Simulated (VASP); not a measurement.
# InS monolayer and its bilayer, part 5 of 6

What are the lattice, gap and band positions of InS monolayer, and what does a second sheet change?

VASP 6.6.1, plane waves and PAW; the level of theory is named at each step.

So far, gap on the k-mesh (eV): step 2 (relaxing the monolayer) 1.83; step 8 (a rigid stacking) 1.19.

**10. A rigid stacking**

Level of this step: optB86b-vdW; plane waves and PAW (In, S) (VASP).

Input file INCAR:

```
SYSTEM = InS
PREC = Normal
ENCUT = 350
EDIFF = 1E-05
NELM = 120
ISMEAR = 0
SIGMA = 0.03
LREAL = .FALSE.
ALGO = Fast
GGA = MK
AGGAC = 0
LUSE_VDW = .TRUE.
PARAM1 = 0.1234
PARAM2 = 1
LASPH = .TRUE.
NBANDS = 26
LORBIT = 11
LWAVE = .FALSE.
LCHARG = .FALSE.
KPAR = 4
IDIPOL = 3
LDIPOL = .TRUE.
DIPOL = 0.5 0.5 0.5
```

Input file POSCAR:

```
InS
1.0
    3.8935014421      0.0000000000      0.0000000000
   -1.9467507211      3.3718711585      0.0000000000
    0.0000000000      0.0000000000     30.5727023720
In S
4 4
Direct
    0.3333333300      0.6666666700      0.3178414900
    0.3333333300      0.6666666700      0.4094854900
    0.6666666700      0.3333333300      0.5905145100
    0.6666666700      0.3333333300      0.6821585100
    0.6666666700      0.3333333300      0.2780258000
    0.6666666700      0.3333333300      0.4493011800
    0.3333333300      0.6666666700      0.5506988200
    0.3333333300      0.6666666700      0.7219742000
```

Input file KPOINTS:

```
Automatic mesh
0
Gamma
9 9 1
0 0 0
```

The projector-augmented-wave data sets are In and S (PBE family, release 64).

The run is started by

```sh
> mpirun -np 4 vasp_std
```

What it wrote:

```text
[... set-up lines as in an earlier step ...]
 entering main loop
       N       E                     dE             d eps       ncg     rms          rms(c)
DAV:   1     0.221053654745E+03    0.22105E+03   -0.95902E+03   624   0.748E+02
DAV:   2     0.121192750717E+02   -0.20893E+03   -0.20195E+03   916   0.162E+02
DAV:   3    -0.186072054557E+02   -0.30726E+02   -0.30428E+02   800   0.679E+01
DAV:   4    -0.196471841847E+02   -0.10400E+01   -0.10369E+01   770   0.151E+01
[...]
RMM:  13    -0.179998869248E+02   -0.82385E-04   -0.51388E-04   868   0.815E-02    0.466E-02
RMM:  14    -0.179999031371E+02   -0.16212E-04   -0.50929E-05   691   0.351E-02    0.197E-02
RMM:  15    -0.179999072727E+02   -0.41356E-05   -0.79569E-05   708   0.316E-02
   1 F= -.17999907E+02 E0= -.17999907E+02  d E =-.429769E-16
```

It took 80 s on 4 MPI ranks of Intel Xeon Platinum 8259CL at 2.50GHz (Skylake/Cascade Lake), shared host; peak memory 1.9 GiB; 5.3 min of CPU time.

From OUTCAR (step 10):

```text
  Total        0.1116703      0.1116703     -0.2125287     -0.0000000      0.0000000      0.0000000
  in kB        0.4457621      0.4457621     -0.8483654     -0.0000000      0.0000000      0.0000000
  external PRESSURE =       0.0143862 kB  Pullay stress =       0.0000000 kB

 POSITION                                       TOTAL-FORCE (eV/Angst)
 -----------------------------------------------------------------------------------
     -0.00000      2.24791      9.71727         0.000000     -0.000000      0.003466
     -0.00000      2.24791     12.51908         0.000000      0.000000      0.015712
      1.94675      1.12396     18.05362         0.000000     -0.000000     -0.015712
      1.94675      1.12396     20.85543        -0.000000      0.000000     -0.003466
      1.94675      1.12396      8.50000         0.000000     -0.000000      0.001500
      1.94675      1.12396     13.73635        -0.000000     -0.000000      0.034073
     -0.00000      2.24791     16.83635         0.000000      0.000000     -0.034073
     -0.00000      2.24791     22.07270        -0.000000      0.000000     -0.001500
 -----------------------------------------------------------------------------------
    total drift:                                0.000000     -0.000000      0.000000

  FREE ENERGIE OF THE ION-ELECTRON SYSTEM (eV)
  ---------------------------------------------------
  free  energy   TOTEN  =       -17.9999072727 eV

  energy  without entropy=      -17.9999072727  energy(sigma->0) =      -17.99990727

[... 2 parts as in an earlier step ...]

[... 1 further part left out ...]
[key lines of the parts left out:]
E-fermi :  -1.3909
```

Energy at zero smearing: -17.99991 eV.

**11. A rigid stacking**

INCAR is that of step 10.

Input file POSCAR:

```
InS
1.0
    3.8935014421      0.0000000000      0.0000000000
   -1.9467507211      3.3718711585      0.0000000000
    0.0000000000      0.0000000000     30.5727023720
In S
4 4
Direct
    0.3333333300      0.6666666700      0.3178414900
    0.3333333300      0.6666666700      0.4094854900
    0.0000000000      1.0000000000      0.5905145100
    0.0000000000      1.0000000000      0.6821585100
    0.6666666700      0.3333333300      0.2780258000
    0.6666666700      0.3333333300      0.4493011800
    0.6666666700      0.3333333300      0.5506988200
    0.6666666700      0.3333333300      0.7219742000
```

KPOINTS is that of step 10.

The run is started by

```sh
> mpirun -np 4 vasp_std
```

What it wrote:

```text
[... set-up lines as in an earlier step ...]
 entering main loop
       N       E                     dE             d eps       ncg     rms          rms(c)
DAV:   1     0.218803578592E+03    0.21880E+03   -0.96274E+03   624   0.748E+02
DAV:   2     0.124140564063E+02   -0.20639E+03   -0.19994E+03   890   0.162E+02
DAV:   3    -0.184065690295E+02   -0.30821E+02   -0.30522E+02   776   0.679E+01
DAV:   4    -0.194680304326E+02   -0.10615E+01   -0.10581E+01   788   0.153E+01
[...]
RMM:  17    -0.178251837834E+02   -0.28078E-04   -0.24578E-06   459   0.735E-03    0.393E-03
RMM:  18    -0.178251970699E+02   -0.13286E-04   -0.11317E-06   395   0.498E-03    0.522E-03
RMM:  19    -0.178251982157E+02   -0.11458E-05   -0.13825E-07   242   0.328E-03
   1 F= -.17825198E+02 E0= -.17825198E+02  d E =-.877637E-18
```

Elapsed: 94 s, on 4 MPI ranks; peak memory 1.9 GiB.

Parts of OUTCAR (step 11):

```text
  Total        0.0622812      0.0622812      1.6930713     -0.0000000      0.0000000     -0.0000000
  in kB        0.2486122      0.2486122      6.7583500     -0.0000000      0.0000000     -0.0000000
  external PRESSURE =       2.4185248 kB  Pullay stress =       0.0000000 kB

 POSITION                                       TOTAL-FORCE (eV/Angst)
 -----------------------------------------------------------------------------------
     -0.00000      2.24791      9.71727        -0.000000     -0.000000     -0.006583
     -0.00000      2.24791     12.51908        -0.000000      0.000000     -0.125234
      0.00000      0.00000     18.05362         0.000000     -0.000000      0.125234
      0.00000      0.00000     20.85543        -0.000000      0.000000      0.006583
      1.94675      1.12396      8.50000        -0.000000      0.000000      0.001594
      1.94675      1.12396     13.73635        -0.000000     -0.000000     -0.301371
      1.94675      1.12396     16.83635        -0.000000      0.000000      0.301371
      1.94675      1.12396     22.07270         0.000000     -0.000000     -0.001594
 -----------------------------------------------------------------------------------
    total drift:                               -0.000045      0.000026     -0.000000

  FREE ENERGIE OF THE ION-ELECTRON SYSTEM (eV)
  ---------------------------------------------------
  free  energy   TOTEN  =       -17.8251982157 eV

  energy  without entropy=      -17.8251982157  energy(sigma->0) =      -17.82519822

[... 2 parts as in an earlier step ...]

[... 1 further part left out ...]
[key lines of the parts left out:]
E-fermi :  -1.1625
```

Energy at zero smearing: -17.82520 eV.

**12. A rigid stacking**

INCAR is that of step 11.

Input file POSCAR:

```
InS
1.0
    3.8935014421      0.0000000000      0.0000000000
   -1.9467507211      3.3718711585      0.0000000000
    0.0000000000      0.0000000000     30.5727023720
In S
4 4
Direct
    0.3333333300      0.6666666700      0.3178414900
    0.3333333300      0.6666666700      0.4094854900
    0.3333333300      0.6666666700      0.5905145100
    0.3333333300      0.6666666700      0.6821585100
    0.6666666700      0.3333333300      0.2780258000
    0.6666666700      0.3333333300      0.4493011800
    1.0000000000      0.0000000000      0.5506988200
    1.0000000000      0.0000000000      0.7219742000
```

KPOINTS is that of step 11.

The run is started by

```sh
> mpirun -np 4 vasp_std
```

What it wrote:

```text
[... set-up lines as in an earlier step ...]
 entering main loop
       N       E                     dE             d eps       ncg     rms          rms(c)
DAV:   1     0.220036742194E+03    0.22004E+03   -0.96040E+03   624   0.747E+02
DAV:   2     0.117404615813E+02   -0.20830E+03   -0.20168E+03   888   0.162E+02
DAV:   3    -0.186241575852E+02   -0.30365E+02   -0.30066E+02   808   0.675E+01
DAV:   4    -0.196438822238E+02   -0.10197E+01   -0.10168E+01   786   0.150E+01
[...]
RMM:  17    -0.179982320835E+02   -0.21176E-04   -0.21529E-06   451   0.738E-03    0.725E-03
RMM:  18    -0.179982645038E+02   -0.32420E-04   -0.22461E-05   543   0.152E-02    0.136E-02
RMM:  19    -0.179982649489E+02   -0.44508E-06   -0.13668E-06   405   0.576E-03
   1 F= -.17998265E+02 E0= -.17998265E+02  d E =-.226084E-15
```

It took 93 s on 4 MPI ranks; peak memory 2 GiB; 6.1 min of CPU time.

Parts of OUTCAR (step 12):

```text
  Total        0.0962723      0.0962723     -0.2686441     -0.0000000      0.0000000      0.0000000
  in kB        0.3842967      0.3842967     -1.0723655     -0.0000000      0.0000000      0.0000000
  external PRESSURE =      -0.1012574 kB  Pullay stress =       0.0000000 kB

 POSITION                                       TOTAL-FORCE (eV/Angst)
 -----------------------------------------------------------------------------------
     -0.00000      2.24791      9.71727         0.000000     -0.000000      0.002826
     -0.00000      2.24791     12.51908         0.000000      0.000000      0.010128
     -0.00000      2.24791     18.05362        -0.000000     -0.000000     -0.010128
     -0.00000      2.24791     20.85543        -0.000000      0.000000     -0.002826
      1.94675      1.12396      8.50000        -0.000000      0.000000     -0.000144
      1.94675      1.12396     13.73635         0.000000     -0.000000      0.055139
      0.00000      0.00000     16.83635        -0.000000      0.000000     -0.055139
      0.00000      0.00000     22.07270         0.000000     -0.000000      0.000144
 -----------------------------------------------------------------------------------
    total drift:                               -0.000023      0.000013      0.000000

  FREE ENERGIE OF THE ION-ELECTRON SYSTEM (eV)
  ---------------------------------------------------
  free  energy   TOTEN  =       -17.9982649489 eV

  energy  without entropy=      -17.9982649489  energy(sigma->0) =      -17.99826495

[... 2 parts as in an earlier step ...]

[... 1 further part left out ...]
[key lines of the parts left out:]
E-fermi :  -1.3802
```

Energy at zero smearing: -17.99826 eV.

**13. Relaxing the bilayer**

The lowest stacking relaxes at the monolayer's lattice.

INCAR, as its differences from that of step 12:

```diff
@@ -3,3 +3,3 @@
 ENCUT = 350
-EDIFF = 1E-05
+EDIFF = 1E-06
 NELM = 120
@@ -20,2 +20,8 @@
 KPAR = 4
+IBRION = 2
+NSW = 50
+ISIF = 2
+EDIFFG = -0.015
+POTIM = 0.4
+MAXMIX = 40
 IDIPOL = 3
```

Input file POSCAR:

```
InS
1.0
    3.8935014421      0.0000000000      0.0000000000
   -1.9467507211      3.3718711585      0.0000000000
    0.0000000000      0.0000000000     30.5727023720
In S
4 4
Direct
    0.3333333300      0.6666666700      0.3178414900
    0.3333333300      0.6666666700      0.4094854900
    0.6666666700      0.3333333300      0.5905145100
    0.6666666700      0.3333333300      0.6821585100
    0.6666666700      0.3333333300      0.2780258000
    0.6666666700      0.3333333300      0.4493011800
    0.0000000000      1.0000000000      0.5506988200
    0.0000000000      1.0000000000      0.7219742000
```

KPOINTS is that of step 12.

The run is started by

```sh
> mpirun -np 4 vasp_std
```

What it wrote:

```text
[... set-up lines as in an earlier step ...]
 entering main loop
       N       E                     dE             d eps       ncg     rms          rms(c)
[... 5 cycles as in an earlier step ...]
RMM:   6    -0.180838306803E+02    0.15987E+01   -0.28451E+00   624   0.549E+00    0.792E+00
RMM:   7    -0.180771839957E+02    0.66467E-02   -0.19228E+00   624   0.422E+00    0.288E+00
RMM:   8    -0.180104831985E+02    0.66701E-01   -0.43201E-01   624   0.249E+00    0.416E-01
RMM:   9    -0.179991536983E+02    0.11330E-01   -0.31447E-02   636   0.905E-01    0.244E-01
RMM:  11    -0.180009555007E+02   -0.94979E-03   -0.34958E-03   625   0.243E-01    0.157E-01
RMM:  12    -0.180001851325E+02    0.77037E-03   -0.17953E-03   625   0.165E-01    0.430E-02
RMM:  13    -0.180002754641E+02   -0.90332E-04   -0.59393E-04   702   0.866E-02    0.473E-02
RMM:  14    -0.180002992645E+02   -0.23800E-04   -0.58922E-05   667   0.369E-02    0.211E-02
RMM:  15    -0.180003079719E+02   -0.87074E-05   -0.89708E-05   624   0.329E-02    0.819E-03
RMM:  16    -0.180003386918E+02   -0.30720E-04   -0.14677E-05   647   0.158E-02    0.720E-03
RMM:  17    -0.180003605298E+02   -0.21838E-04   -0.18144E-06   430   0.648E-03    0.415E-03
RMM:  18    -0.180003825815E+02   -0.22052E-04   -0.74731E-06   558   0.904E-03    0.821E-03
RMM:  19    -0.180003829872E+02   -0.40572E-06   -0.68437E-07   405   0.392E-03
   1 F= -.18000383E+02 E0= -.18000383E+02  d E =-.180004E+02
 curvature:   0.00 expect dE= 0.000E+00 dE for cont linesearch  0.000E+00
 trial: gam= 0.00000 g(F)=  0.188E-03 g(S)=  0.000E+00 ort = 0.000E+00 (trialstep = 0.100E+01)
 search vector abs. value=  0.188E-03
 bond charge predicted
       N       E                     dE             d eps       ncg     rms          rms(c)
DAV:   1    -0.180005367769E+02   -0.15420E-03   -0.73888E-03   756   0.347E-01    0.409E-02
RMM:   2    -0.180005708794E+02   -0.34102E-04   -0.36104E-04   624   0.927E-02    0.319E-02
RMM:   3    -0.180006050376E+02   -0.34158E-04   -0.16926E-04   624   0.518E-02    0.583E-02
RMM:   4    -0.180005671133E+02    0.37924E-04   -0.35355E-05   624   0.268E-02    0.344E-02
RMM:   5    -0.180005622256E+02    0.48877E-05   -0.90874E-05   624   0.308E-02    0.892E-03
RMM:   6    -0.180005792488E+02   -0.17023E-04   -0.44857E-05   627   0.219E-02    0.300E-02
RMM:   7    -0.180005703335E+02    0.89153E-05   -0.51758E-06   562   0.997E-03    0.219E-02
RMM:   8    -0.180005641970E+02    0.61365E-05   -0.19386E-05   653   0.137E-02    0.526E-03
RMM:   9    -0.180005640393E+02    0.15763E-06   -0.21760E-06   453   0.571E-03
   2 F= -.18000564E+02 E0= -.18000564E+02  d E =-.181052E-03
[... from here on, the cycles between the ionic steps are left out ...]
   3 F= -.18000907E+02 E0= -.18000907E+02  d E =-.524375E-03
   4 F= -.18000822E+02 E0= -.18000822E+02  d E =-.438665E-03
   5 F= -.18000999E+02 E0= -.18000999E+02  d E =-.615851E-03
   6 F= -.18001145E+02 E0= -.18001145E+02  d E =-.146040E-03
   7 F= -.18001453E+02 E0= -.18001453E+02  d E =-.454570E-03
   8 F= -.18001676E+02 E0= -.18001676E+02  d E =-.677339E-03
   9 F= -.18001610E+02 E0= -.18001610E+02  d E =-.611515E-03
  10 F= -.18001783E+02 E0= -.18001783E+02  d E =-.172678E-03
  11 F= -.18002115E+02 E0= -.18002115E+02  d E =-.504689E-03
  12 F= -.18001890E+02 E0= -.18001890E+02  d E =-.279487E-03
  13 F= -.18002171E+02 E0= -.18002171E+02  d E =-.560955E-03
  14 F= -.18002289E+02 E0= -.18002289E+02  d E =-.117577E-03
  15 F= -.18002630E+02 E0= -.18002630E+02  d E =-.459122E-03
  16 F= -.18003245E+02 E0= -.18003245E+02  d E =-.107370E-02
  17 F= -.18004310E+02 E0= -.18004310E+02  d E =-.213839E-02
  18 F= -.18006188E+02 E0= -.18006188E+02  d E =-.401712E-02
  19 F= -.18006021E+02 E0= -.18006021E+02  d E =-.384931E-02
  20 F= -.18006425E+02 E0= -.18006425E+02  d E =-.425388E-02
  21 F= -.18006768E+02 E0= -.18006768E+02  d E =-.459652E-02
  22 F= -.18006906E+02 E0= -.18006906E+02  d E =-.138585E-03
  23 F= -.18006922E+02 E0= -.18006922E+02  d E =-.154527E-03
 curvature:  -2.47 expect dE=-0.129E-03 dE for cont linesearch -0.139E-05
 trial: gam= 0.48615 g(F)=  0.523E-04 g(S)=  0.000E+00 ort = 0.888E-05 (trialstep = 0.413E+01)
 search vector abs. value=  0.942E-04
 bond charge predicted
       N       E                     dE             d eps       ncg     rms          rms(c)
DAV:   1    -0.180067702922E+02    0.15111E-03   -0.48394E-02   624   0.910E-01    0.119E-01
RMM:   2    -0.180069741307E+02   -0.20384E-03   -0.32435E-03   624   0.274E-01    0.150E-01
RMM:   3    -0.180068338280E+02    0.14030E-03   -0.58160E-04   624   0.128E-01    0.798E-02
RMM:   4    -0.180069706275E+02   -0.13680E-03   -0.48299E-04   624   0.897E-02    0.766E-02
RMM:   5    -0.180069449688E+02    0.25659E-04   -0.85102E-05   629   0.476E-02    0.347E-02
RMM:   6    -0.180069773698E+02   -0.32401E-04   -0.19166E-05   647   0.222E-02    0.217E-02
RMM:   7    -0.180069946620E+02   -0.17292E-04   -0.12552E-05   564   0.141E-02    0.236E-02
RMM:   8    -0.180069936719E+02    0.99013E-06   -0.26141E-06   453   0.728E-03
  24 F= -.18006994E+02 E0= -.18006994E+02  d E =-.713154E-04
 trial-energy change:   -0.000071  1 .order   -0.000093   -0.000234    0.000047
 step:   3.0632(harm=  3.4328)  dis= 0.00301  next Energy=   -18.007000 (dE=-0.778E-04)
 reached required accuracy - stopping structural energy minimisation
```

It took 27 min on 4 MPI ranks; peak memory 2 GiB.

From OUTCAR (step 13):

```text
   NELECT =      36.0000    total number of electrons

 dipolmoment           0.000000      0.000000      0.000866 electrons x Angstroem

 E-fermi :  -1.3428

 k-point     1 :       0.0000    0.0000    0.0000
  band No.  band energies     occupation
    ...
     14      -2.3960      2.00000
     15      -2.3457      2.00000
     16      -2.3457      2.00000
     17      -2.2220      2.00000
     18      -1.5380      2.00000
     19      -0.1502      0.00000
     20       0.4307      0.00000
     21       1.5177      0.00000
     22       1.5407      0.00000
     23       3.7846      0.00000
    ...

Total vdW correction in eV:      8.7235171

  Total        0.1873252      0.1873252     -0.0386913     -0.0000000     -0.0000000      0.0000000
  in kB        0.7477589      0.7477589     -0.1544469     -0.0000000     -0.0000000      0.0000000
  external PRESSURE =       0.4470236 kB  Pullay stress =       0.0000000 kB

 POSITION                                       TOTAL-FORCE (eV/Angst)
 -----------------------------------------------------------------------------------
     -0.00000      2.24791      9.82124        -0.000000      0.000000     -0.006917
     -0.00000      2.24791     12.62231         0.000000      0.000000      0.008999
      1.94675      1.12396     17.95059         0.000000      0.000000     -0.010491
      1.94675      1.12396     20.75159        -0.000000      0.000000      0.008365
      1.94675      1.12396      8.60315         0.000000     -0.000000      0.003991
      1.94675      1.12396     13.83943        -0.000000      0.000000     -0.007637
      3.89350      0.00000     16.73279         0.000000      0.000000      0.008388
      0.00000      0.00000     21.96971        -0.000000      0.000000     -0.004699
 -----------------------------------------------------------------------------------
    total drift:                               -0.000014      0.000008     -0.000022

  FREE ENERGIE OF THE ION-ELECTRON SYSTEM (eV)
  ---------------------------------------------------
  free  energy   TOTEN  =       -18.0069936719 eV

  energy  without entropy=      -18.0069936719  energy(sigma->0) =      -18.00699367

Total vdW correction in eV:      8.7234635

 vacuum level on the upper side and lower side of the slab         4.853         4.843

[... 7 parts as in an earlier step ...]

[... 11 further parts left out ...]
```

The run keeps the 6 symmetry operations of its start, so it cannot find a distortion of lower symmetry.

Step by step (22 of 24):

```tsv
step	energy less that of the first step (eV)	largest force (eV/Å)
1	0.0000	0.0479
2	-0.0002	0.0378
3	-0.0005	0.0448
4	-0.0004	0.0921
5	-0.0006	0.0643
6	-0.0008	0.0556
8	-0.0013	0.0548
9	-0.0012	0.0452
10	-0.0014	0.0317
11	-0.0017	0.0587
12	-0.0015	0.1172
13	-0.0018	0.0738
14	-0.0019	0.0706
15	-0.0022	0.0666
16	-0.0029	0.0617
17	-0.0039	0.0493
19	-0.0056	0.0262
20	-0.0060	0.0250
21	-0.0064	0.0282
22	-0.0065	0.0299
23	-0.0065	0.0217
24	-0.0066	0.0105
```

The atoms that moved most (Å):

```tsv
atom	dx	dy	dz	length
In1	0.000	0.000	0.104	0.104
In4	0.000	0.000	-0.104	0.104
S7	0.000	0.000	-0.104	0.104
In2	0.000	0.000	0.103	0.103
S5	0.000	0.000	0.103	0.103
S6	0.000	0.000	0.103	0.103
In3	0.000	0.000	-0.103	0.103
S8	0.000	0.000	-0.103	0.103
```

The relaxed structure:

```xyz
8
Lattice="3.8935 0.0000 0.0000 -1.9468 3.3719 0.0000 0.0000 0.0000 30.5727" Properties=species:S:1:pos:R:3
In    0.0000    2.2479    9.8212
In    0.0000    2.2479   12.6223
In    1.9468    1.1240   17.9506
In    1.9468    1.1240   20.7516
S     1.9468    1.1240    8.6031
S     1.9468    1.1240   13.8394
S    -1.9468    3.3719   16.7328
S    -1.9468    3.3719   21.9697
```

Numbers from this step:

* electronic cycles: 247
* free energy (TOTEN): -18.01 eV
* Fermi energy: -1.343 eV
* dipole moment: 0, 0, 8.66e-4 e·Å
* gap on the k-mesh: 1.345 eV
* least direct gap on the k-mesh: 1.388 eV

The run ended after 24 ionic steps, 0.007 eV below its first step, once the forces on the free atoms met EDIFFG = -0.015.

[end of part 5 of 6]

[Lines on the potential files, build, host, timing and source positions are cut from VASP's logs without a mark.]

[Logs are printed without paths, hosts, clocks, repeated set-up lines and the standing remarks that a program may print on its own settings, such as how far it seeks lower states.]

[Hosts, paths, dates, database ids (printed as entryN), source tags and the programs' standing remarks are cut or masked in the printed files.]

[Runs that stopped without an error message from VASP are left out.]

[In band tables of VASP the shares of atoms and orbitals are scaled to a sum of 1 inside the atoms' spheres.]
